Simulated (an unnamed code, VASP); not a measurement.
**Al2GaAsP2 in two plane-wave programs**

Wanted: the spread between two codes on one cell, functional and k mesh. The cell is generated by rule, not measured, and may not be a known phase. The cell is taken from a series of runs on this material, whose earlier steps may have relaxed, scaled, displaced or heated it; both programs get it as it stands.

Calculated with the unnamed code; plane waves, with VASP 6.6.1 beside it; PBEsol.

The structure was built from a prototype and need not be the compound's stable phase.

## 1. The structure

It takes space group Imm2 (No. 44, orthorhombic). The conventional cell has a = 3.906 Å, b = 3.906 Å, c = 16.570 Å, α = 90.00°, β = 90.00°, γ = 90.00°. Nearest to Al lie 2 P at 2.39 Å and 2 As at 2.39 Å. Al has 4 P at 2.39 Å nearest. Nearest to As lie 2 Ga at 2.39 Å and 2 Al at 2.39 Å. Nearest to Ga lie 2 As at 2.39 Å and 2 P at 2.39 Å. Nearest to P lie 4 Al at 2.39 Å. Nearest to P lie 2 Ga at 2.39 Å and 2 Al at 2.39 Å. Farther neighbours are not listed.

As a file:

```cif
data_structure
_symmetry_space_group_name_H-M 'P 1'
_symmetry_Int_Tables_number 1
_cell_length_a 3.9056
_cell_length_b 3.9056
_cell_length_c 8.7332
_cell_angle_alpha 102.921
_cell_angle_beta 77.079
_cell_angle_gamma 90.000
_cell_volume 126.38
loop_
_atom_site_label
_atom_site_type_symbol
_atom_site_fract_x
_atom_site_fract_y
_atom_site_fract_z
_atom_site_occupancy
Al1 Al 0.00000 0.00000 0.00000 1
Al2 Al 0.33333 0.66667 0.33333 1
As3 As 0.08333 0.41667 0.83333 1
Ga4 Ga 0.66667 0.33333 0.66667 1
P5 P 0.41667 0.08333 0.16667 1
P6 P 0.75000 0.75000 0.50000 1
```

## 2. VASP: single point, PBEsol

A single point takes one fixed geometry, so differences don't come from the geometry; what else differs is listed under the comparison.

Lines of VASP's logs that name or quote its potential files are left out.

File INCAR:

```
SYSTEM = Al2GaAsP2
PREC = Accurate
ENCUT = 500
EDIFF = 1E-06
NELM = 120
ISMEAR = 0
SIGMA = 0.1
LREAL = .FALSE.
ALGO = Normal
GGA = PS
NBANDS = 23
LORBIT = 11
LWAVE = .FALSE.
LCHARG = .FALSE.
ISIF = 2
LASPH = .TRUE.
GGA_COMPAT = .FALSE.
EFERMI = MIDGAP
KPAR = 2
```

File POSCAR:

```
Al2GaAsP2
1.0
    2.7616700000      2.7616700000      0.0000000000
   -2.7616700000      2.7616700000      0.0000000000
    2.7616700000      0.0000000000      8.2850000000
Al As Ga P
2 1 1 2
Direct
    0.9999995000      0.0000005000      0.0000000000
    0.3333330000      0.6666670000      0.3333330000
    0.0833330000      0.4166670000      0.8333330000
    0.6666660000      0.3333340000      0.6666670000
    0.4166660000      0.0833340000      0.1666670000
    0.7499995000      0.7500005000      0.5000000000
```

File KPOINTS:

```
Automatic mesh
0
Gamma
6 6 6
0 0 0
```

Potentials, in the order of the species: Al, As, Ga_d and P (PBE family, release 64).

The run is started by

```sh
> mpirun -np 2 vasp_std
```

Numbers of over 12 decimals in the logs are rounded to 6 here.

Log:

```text
[banner, memory and clock lines left out]
running    2 mpi-ranks, on    1 nodes
 distrk:  each k-point on    1 cores,    2 groups
 distr:  one band on    1 cores,    1 groups

 POSCAR found type information on POSCAR AlAsGaP
 POSCAR found :  4 types and       6 ions
|                                                                             |
|               ----> ADVICE to this user running VASP <----                  |
|                                                                             |
|     You enforced a specific xc type in the INCAR file but a different       |
|     [... a line on the potential file left out ...]
|     I HOPE YOU KNOW WHAT YOU ARE DOING!                                     |
|                                                                             |

 LDA part: xc-table for (Slater+PW92), standard interpolation
 POSCAR, INCAR and KPOINTS ok, starting setup
 FFT: planning ... GRIDC
 FFT: planning ... GRID_SOFT
 FFT: planning ... GRID
 WAVECAR not read
 entering main loop
       N       E                     dE             d eps       ncg     rms          rms(c)
DAV:   1     0.193739459282E+03    0.19374E+03   -0.13840E+04  2123   0.150E+03
DAV:   2    -0.839536245916E+01   -0.20213E+03   -0.19172E+03  2410   0.352E+02
DAV:   3    -0.310361404496E+02   -0.22641E+02   -0.22009E+02  2587   0.963E+01
DAV:   4    -0.318313910097E+02   -0.79525E+00   -0.79209E+00  2879   0.198E+01
DAV:   5    -0.318510516820E+02   -0.19661E-01   -0.19653E-01  2659   0.279E+00    0.682E+00
DAV:   6    -0.310543403078E+02    0.79671E+00   -0.13388E+00  3027   0.132E+01    0.412E+00
DAV:   7    -0.309219498972E+02    0.13239E+00   -0.66993E-01  2590   0.389E+00    0.154E+00
DAV:   8    -0.309147453339E+02    0.72046E-02   -0.63214E-02  2907   0.262E+00    0.294E-01
DAV:   9    -0.309149792473E+02   -0.23391E-03   -0.48773E-03  2861   0.947E-01    0.112E-01
DAV:  10    -0.309150363616E+02   -0.57114E-04   -0.56770E-04  2653   0.150E-01    0.516E-02
DAV:  11    -0.309151166073E+02   -0.80246E-04   -0.13110E-04  2797   0.825E-02    0.188E-02
DAV:  12    -0.309151180561E+02   -0.14488E-05   -0.14238E-05  2747   0.273E-02    0.121E-02
DAV:  13    -0.309151193331E+02   -0.12770E-05   -0.37290E-06  2510   0.131E-02    0.314E-03
DAV:  14    -0.309151193955E+02   -0.62330E-07   -0.21200E-07  1709   0.443E-03
   1 F= -.30915119E+02 E0= -.30915119E+02  d E =-.964933E-24
```

From OUTCAR (step 2):

```text
ion  position               nearest neighbor table
   1  1.000  0.000  0.000-   3 2.39   5 2.39   3 2.39   5 2.39
   2  0.333  0.667  0.333-   5 2.39   5 2.39   6 2.39   6 2.39
   3  0.083  0.417  0.833-   4 2.39   4 2.39   1 2.39   1 2.39
   4  0.667  0.333  0.667-   3 2.39   3 2.39   6 2.39   6 2.39
   5  0.417  0.083  0.167-   2 2.39   2 2.39   1 2.39   1 2.39
   6  0.750  0.750  0.500-   2 2.39   4 2.39   2 2.39   4 2.39

  LATTYP: Found a body centered tetragonal cell.
 ALAT       =     3.9055911688
 C/A-ratio  =     4.2426355663

 Subroutine GETGRP returns: Found  4 space group operations
 (whereof  4 operations were pure point group operations)

The static configuration has the point symmetry C_2v.

 Found     46 irreducible k-points:

   k-points           NKPTS =     46   k-points in BZ     NKDIM =     46   number of bands    NBANDS=     23

   dimension x,y,z NGX =    28 NGY =   28 NGZ =   64
   dimension x,y,z NGXF=    56 NGYF=   56 NGZF=  128

   ENCUT  =  500.0 eV  36.75 Ry    6.06 a.u.   7.12  7.12 15.92*2*pi/ulx,y,z

   NELECT =      34.0000    total number of electrons

 k-points in reciprocal lattice and weights: Automatic mesh
   0.00000000  0.00000000  0.00000000       0.005
   0.16666667  0.00000000 -0.00000000       0.019
   0.00000000 -0.16666667 -0.00000000       0.019
   0.33333333  0.00000000 -0.00000000       0.019
   0.00000000 -0.33333333 -0.00000000       0.019
   0.50000000  0.00000000 -0.00000000       0.009
   0.00000000  0.50000000  0.00000000       0.009
   0.16666667  0.16666667  0.00000000       0.019
   0.33333333  0.16666667 -0.00000000       0.037
[...]
-0.16666667  0.16666667  0.33333333       0.019
   0.00000000  0.00000000  0.50000000       0.005

 average (electrostatic) potential at core
       1 -75.3097       2 -75.2905       3 -49.0904       4 -65.3171       5 -83.0350
       6 -83.2051

 E-fermi :   4.9984

 k-point     1 :       0.0000    0.0000    0.0000
  band No.  band energies     occupation
    ...
     13       2.4013      2.00000
     14       2.4133      2.00000
     15       4.2712      2.00000
     16       4.3017      2.00000
     17       4.3026      2.00000
     18       5.9339      0.00000
     19       6.3590      0.00000
     20       6.5928      0.00000
     21       7.2238      0.00000
     22       7.3152      0.00000
    ...

 k-point     2 :       0.1667    0.0000   -0.0000
  band No.  band energies     occupation
    ...
     13       2.3939      2.00000
     14       2.6513      2.00000
     15       2.7374      2.00000
     16       3.7944      2.00000
     17       4.2031      2.00000
     18       6.5221      0.00000
     19       6.9010      0.00000
     20       7.4711      0.00000
     21       8.1722      0.00000
     22       8.5172      0.00000
    ...

 k-point     3 :       0.0000   -0.1667   -0.0000
  band No.  band energies     occupation
    ...
     13       2.3978      2.00000
     14       2.6505      2.00000
     15       2.7449      2.00000
     16       3.7906      2.00000
     17       4.2043      2.00000
     18       6.5151      0.00000
     19       6.9347      0.00000
     20       7.4491      0.00000
     21       8.1713      0.00000
     22       8.4954      0.00000
    ...

  Total        0.4508526      0.4508526      0.2904289     -0.0362094      0.0000000      0.0000000
  in kB        5.7158270      5.7158270      3.6820043     -0.4590563      0.0000000      0.0000000
  external PRESSURE =       5.0378861 kB  Pullay stress =       0.0000000 kB

  energy-cutoff  :      500.00
  volume of cell :      126.38
      direct lattice vectors                 reciprocal lattice vectors
     2.761670000  2.761670000  0.000000000     0.181049872  0.181049872 -0.060350030
    -2.761670000  2.761670000  0.000000000    -0.181049872  0.181049872  0.060350030
     2.761670000  0.000000000  8.285000000     0.000000000  0.000000000  0.120700060

 POSITION                                       TOTAL-FORCE (eV/Angst)
 -----------------------------------------------------------------------------------
      2.76167      2.76167      0.00000         0.000000      0.000000      0.775770
     -0.00000      2.76167      2.76166        -0.000000     -0.000000      0.043349
      1.38083      1.38084      6.90416        -0.000000     -0.000000     -0.046413
      2.76167      2.76167      5.52334         0.000000      0.000000     -0.768716
      1.38083      1.38084      1.38084        -0.000000      0.000000      0.028521
      1.38083      4.14250      4.14250        -0.000000     -0.000000     -0.032511
 -----------------------------------------------------------------------------------
    total drift:                                0.002655     -0.000011      0.000849

  FREE ENERGIE OF THE ION-ELECTRON SYSTEM (eV)
  ---------------------------------------------------
  free  energy   TOTEN  =       -30.9151193955 eV

  energy  without entropy=      -30.9151193955  energy(sigma->0) =      -30.91511940

 total charge
# of ion       s       p       d       tot
------------------------------------------
    1        0.401   0.387   0.000   0.788
    2        0.394   0.372   0.000   0.766
    3        1.199   1.696   0.032   2.927
    4        0.869   0.837  10.007  11.713
    5        1.009   1.561   0.000   2.570
    6        1.014   1.524   0.000   2.538
--------------------------------------------------
tot          4.887   6.377  10.039  21.303

[... 3 further parts left out ...]
```

The run ends at a pressure of 0.50 GPa, with forces up to 0.78 eV/Å.

## 3. The unnamed code: single point, PBEsol

The unnamed code runs on its default PAW (the set named soft_2) files.

The same cell, functional, mesh and smearing now go to the unnamed code, which takes its cutoff from its data sets.

File input.yaml:

```yaml
crystal:
  lattice:
    - [2.76167, 2.76167, 0.0]
    - [-2.76167, 2.76167, 0.0]
    - [2.76167, 0.0, 8.285]
  atoms:
    - { symbol: Al, position: [0.0, 0.0, 0.0] }
    - { symbol: Al, position: [0.333333, 0.666667, 0.333333] }
    - { symbol: As, position: [0.083333, 0.416667, 0.833333] }
    - { symbol: Ga, position: [0.666667, 0.333333, 0.666667] }
    - { symbol: P, position: [0.416667, 0.083333, 0.166667] }
    - { symbol: P, position: [0.75, 0.75, 0.5] }
kpoints:
  mp_grid: { grid: [6, 6, 6] }
hamiltonian:
  xc: pbesol
scf:
  occupations: { method: gaussian, width: 0.1 }
output:
  forces: true
  stress: true
  eigenvalues: true
```

The run is started by

```sh
> dft run input.yaml --threads 8 --pin off --max-ram 14336MiB --backend cpu --events-out ev --progress --plain --runs-dir out
```

Log:

```text
Warning: the atoms were moved onto the symmetric positions of the space group found under crystal.symmetry.tolerance 1.0e-5 (fractional; no operation is sought that the atoms, as they stand in a round, miss by more than twice it, and no atom is moved by as much as it), and the run uses the moved positions. Before a round's move an operation carried an atom to 5.52e-6 Å from where it should land, the largest such dist [...]
Engine: dft, aarch64-unknown-linux-gnu
Pseudopotentials: kind: paw
Pseudopotential: Al, paw, valence charge 3, recommended cutoff 420 eV (normal), Al.paw
Pseudopotential: As, paw, valence charge 15, recommended cutoff 420 eV (normal), As.paw
Pseudopotential: Ga, paw, valence charge 13, recommended cutoff 420 eV (normal), Ga.paw
Pseudopotential: P, paw, valence charge 5, recommended cutoff 420 eV (normal), P.paw
Functional definition: PBEsol
  exchange = pbesol_x
  correlation = pbesol_c
Crystal: 6 atoms, lattice volume = 126.376 Å³
Basis set: ecut = 420 eV, 2527 PW (Γ), exchange–correlation on 54×54×120 points (8 copies of the dense FFT grid, shifted against one another)
Bands: 28, of which v1, the nominal top of the filled ones, is band 22 counted from 1 (21 counted from 0)
Symmetry: 4 space group operations
Space group: Imm2 (ITA 44), of the structure as read, at distance tolerance 5.0e-5 Å
k-points: 46 of 216 (time reversal used)
Non-local potential: Al, projectors of the file, l = 0: 2, l = 1: 2, l = 2: 1
Non-local potential: As, projectors of the file, l = 0: 2, l = 1: 2, l = 2: 3, l = 3: 1
Non-local potential: Ga, projectors of the file, l = 0: 2, l = 1: 2, l = 2: 3, l = 3: 1
Non-local potential: P, projectors of the file, l = 0: 2, l = 1: 2, l = 2: 2
PAW form: soft (Blöchl's): semilocal exchange-correlation on the pseudo side does not see the compensation charge
PAW frozen core: Al, regenerated for the run's functional, and the local potential with it (the file was generated under x = pbe(κ = 0.804, μ = 0.219515), c = pbe(β = 0.066725))
PAW frozen core: As, regenerated for the run's functional, and the local potential with it (the file was generated under x = pbe(κ = 0.804, μ = 0.219515), c = pbe(β = 0.066725))
PAW frozen core: Ga, regenerated for the run's functional, and the local potential with it (the file was generated under x = pbe(κ = 0.804, μ = 0.219515), c = pbe(β = 0.066725))
PAW frozen core: P, regenerated for the run's functional, and the local potential with it (the file was generated under x = pbe(κ = 0.804, μ = 0.219515), c = pbe(β = 0.066725))
PAW one-centre angular grid: Al, 110 points (default); XC on 64 Gauss nodes
PAW one-centre angular grid: As, 590 points (default); XC on 64 Gauss nodes
PAW one-centre angular grid: Ga, 590 points (default); XC on 64 Gauss nodes
PAW one-centre angular grid: P, 110 points (default); XC on 64 Gauss nodes
Initial density: superposition of atomic densities (neutral atoms: chi_scale 0, normalization atom), corrected by the library's trained network
Initial wavefunctions: pseudopotential atomic-orbital guess
Functional: x = pbesol(κ = 0.804, μ = 0.123457), c = pbesol(β = 0.046)
SCF iter   1: F=—  HF=-11088.181943 eV  |F-HF|=—  |Δ(HF+E_count)|=         —  Δρ=3.62e-3  dr2=3.41e-2  ethr=1.77e-3  ⟨swp⟩=7.0  Hψ=6609  notcnv=0
preconditioner: auto → Resta (q_TF=auto, 2.288 Å⁻¹)  ε∞=3.9  [insulator: Δε(μ)=1.352 eV  Ē_g=11.294 eV  σ=0.100 eV  W_gap=1.00  n_scr=26 (ndim 8)  ℏωp=19.3 eV  f_vac=0.000  D(μ)=0.00/eV (n_scr^D=0)  ε∞_Penn≈3.9]
SCF iter   2: F=—  HF=-11088.170325 eV  |F-HF|=—  |Δ(HF+E_count)|=   1.16e-2  Δρ=1.72e-3  dr2=6.19e-3  ethr=7.75e-5  ⟨swp⟩=2.0  Hψ=1970  notcnv=0  defer=3
SCF iter   3: F=—  HF=-11088.169215 eV  |F-HF|=—  |Δ(HF+E_count)|=   1.11e-3  Δρ=5.70e-4  dr2=6.15e-4  ethr=1.41e-5  ⟨swp⟩=2.0  Hψ=1955  notcnv=0  defer=2
automatic band count: iteration 3 solves 27 bands in place of 28: the levels show a gap, and the empty bands left out lie too high to hold charge; the band table lists the bands solved (type scf.n_extra_bands for more)
SCF iter   4: F=—  HF=-11088.169285 eV  |F-HF|=—  |Δ(HF+E_count)|=   7.06e-5  Δρ=3.19e-4  dr2=1.36e-4  ethr=1.40e-6  ⟨swp⟩=2.0  Hψ=1995  notcnv=0  defer=2
SCF iter   5: F=—  HF=-11088.169210 eV  |F-HF|=—  |Δ(HF+E_count)|=   7.51e-5  Δρ=9.86e-5  dr2=1.13e-5  ethr=3.08e-7  ⟨swp⟩=2.0  Hψ=2002  notcnv=0  defer=2
SCF iter   6: F=—  HF=-11088.169239 eV  |F-HF|=—  |Δ(HF+E_count)|=   2.87e-5  Δρ=1.88e-5  dr2=4.73e-7  ethr=2.57e-8  ⟨swp⟩=2.0  Hψ=1759  notcnv=0  defer=2
SCF iter   7: F=-11088.169239 eV  HF=-11088.169239 eV  |F-HF|=1.42e-8  |Δ(HF+E_count)|=   3.80e-7  Δρ=4.09e-6  dr2=3.84e-8  ethr=2.27e-10  ⟨swp⟩=10.2  Hψ=6464  notcnv=0
SCF 1 converged in 7 iterations: F = -11088.169239 eV  dr2 = 3.84e-8
  greatest PAW one-centre occupation: 0.999 electrons in one spin orbital (limit 2), on the As atom at site 2 (counted from 0), in its partial waves of l = 2
SCF converged after 7 iterations
Free energy (F): -11088.169239 eV
Harris-Foulkes:  -11088.169239 eV  (|F-HF|=1.42e-8)
Internal energy: -11088.169239 eV  (E = F + TS)
E sigma→0 (E₀):  -11088.169239 eV
Fermi energy:    6.810703 eV
--- Per-component energies (eV) ---
  E_band       = -334.763858
  E_kinetic    = 406.587241
  E_local      = -5710.264881  (includes V_loc(G=0)·N_el)
  E_nonlocal   = -152.718187
  E_hartree    = 2821.396384
  E_xc         = -348.296276
  E_vxc        = -317.481777  (∫ρ·V_xc dr)
  E_paw        = -5760.986865  (= ΣΔE_a)
  E_vpaw       = -203.680404  (= ΣTr[D̂ρ^β])
  E_aug_tail   = -0.000121  (compensation charges beyond the density's cutoff)
  E_ewald      = -2345.846410
  E_core_change = 1.959877  (= ΣΔE_core)
  E_smearing   = -0.000000  (= −TS)
  E_closure    = -0.000000  (closes the sum)
  Σ components = -11088.169239   (vs F -11088.169239, Δ=0.00e0)
--- Forces (eV/Å), atoms counted from 1 ---
  atom   1  Al     0.00000000     0.00000000     0.74824317
  atom   2  Al     0.00000000     0.00000000     0.04370226
  atom   3  As    -0.00000000     0.00000000    -0.03427375
  atom   4  Ga     0.00000000     0.00000000    -0.74727933
  atom   5  P     -0.00000000    -0.00000000     0.02815738
  atom   6  P     -0.00000000    -0.00000000    -0.03851102
  max |Σ_I F_I| component: 3.87e-5 eV/Å
--- Stress (GPa, compression-positive) ---
        0.464992      -0.038775       0.000000
       -0.038775       0.464992       0.000000
        0.000000       0.000000       0.263459
  P = ⅓ Tr σ = 0.3978 GPa (3.978 kbar)
--- Band table (eV; the first three rows and the last of 46) ---
  k-point 0: bands = [... 18 lower, 4.2285, 6.0819, 6.1119, 6.1129, 7.7492, 8.1718, 8.3946, 9.0349, ... 1 higher]
  k-point 1: bands = [... 18 lower, 4.4766, 5.7142, 5.9883, 5.9898, 7.7133, 8.2394, 8.5202, 8.9740, ... 1 higher]
  k-point 2: bands = [... 18 lower, 4.8276, 4.9800, 5.6824, 5.6854, 7.5859, 8.2147, 8.7620, 9.5595, ... 1 higher]
  k-point 45: bands = [... 18 lower, 3.3294, 3.4243, 3.6412, 3.6681, 7.7446, 8.3511, 8.4270, 9.2109, ... 1 higher]
```

The job ended after 2 s (8 threads of Arm Neoverse V2, shared host; peak memory 0.53 GiB).

The column dr2 measures how far the density is from self-consistency, as an energy; F and HF (Harris–Foulkes) agree once it is small.

The run ends at a pressure of 0.40 GPa, with forces up to 0.75 eV/Å.

## 4. Comparison

Known differences besides the potentials themselves: the data sets hold 44 valence electrons in the unnamed code (on its default PAW (the set named soft_2) files) and 34 in VASP; the cutoff is 420 eV in the unnamed code and 500 eV in VASP; the unnamed code makes its cores anew for this functional, VASP keeps those of its PBE data sets. Total energies have different zeros and are not compared.

Compared:

```tsv
quantity	unnamed code	VASP	difference
pressure (GPa)	0.40	0.50	-0.11
gap on the k mesh (eV)	1.396	1.392	+0.005
```

Forces (eV/Å; atoms numbered as in POSCAR):

```tsv
atom	unnamed code x, y, z	VASP x, y, z
Al1	0.000, 0.000, 0.748	0.000, 0.000, 0.776
Al2	0.000, 0.000, 0.044	0.000, 0.000, 0.043
As3	0.000, 0.000, -0.034	0.000, 0.000, -0.046
Ga4	0.000, 0.000, -0.747	0.000, 0.000, -0.769
P5	0.000, 0.000, 0.028	0.000, 0.000, 0.029
P6	0.000, 0.000, -0.039	0.000, 0.000, -0.033
```

The forces differ by 8.8 meV/Å r.m.s., which is 3.4 % of the r.m.s. force of 0.258 eV/Å (both taken over all components). A gap on the mesh is an upper bound, since the band edges may lie between its points.

## 5. Results

- r.m.s. force difference (single point, PBEsol): 3.4 % of the r.m.s. force

What this shows: The r.m.s. force difference is 3.4 % of the r.m.s. force (single point, PBEsol), beyond the 3 % picked in this series as the mark of a large difference. The data sets hold unlike numbers of valence electrons (44 in the unnamed code and 34 in VASP), so part of the differences may come from the potentials. How closely two codes agree says nothing of how well the functional describes the real material.

[Lines on the potential files, build, host, timing and source positions are cut from VASP's logs without a mark.]

[Logs are printed without paths, hosts, clocks, repeated set-up lines and the standing remarks that a program may print on its own settings, such as how far it seeks lower states.]

[Hosts, paths, dates, database ids (printed as entryN), source tags and the programs' standing remarks are cut or masked in the printed files.]

[VASP runs that did not converge can be left out without a line of their own.]
